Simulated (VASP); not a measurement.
A 71-atom supercell of GaN (wurtzite) holds C on the Ga site with a neighbouring N vacancy in charge state +0. It is relaxed twice, with the total moment held at 0 and at 2 μB. These are PBE GGA, VASP's PBE PAW potentials (set 64) (plane waves; VASP) values and carry that method's errors. Settings: PREC = Normal, LREAL = Auto, ISYM = 0, EDIFF = 1E-5, 400 eV cut-off, 1×1×1 Γ-centred mesh, Gaussian smearing of 0.050 eV, potentials Ga N C.

The supercell is sampled at Γ alone, which is coarse: total energies, pressure and levels can be off, energies of defects by several tenths of an eV.

### Question
Which spin state lies lower, and by how much?

### Answer
The state with 0 μB lies lower, by 0.78 eV.

The cell is a supercell with a defect, built from GaN (wurtzite).
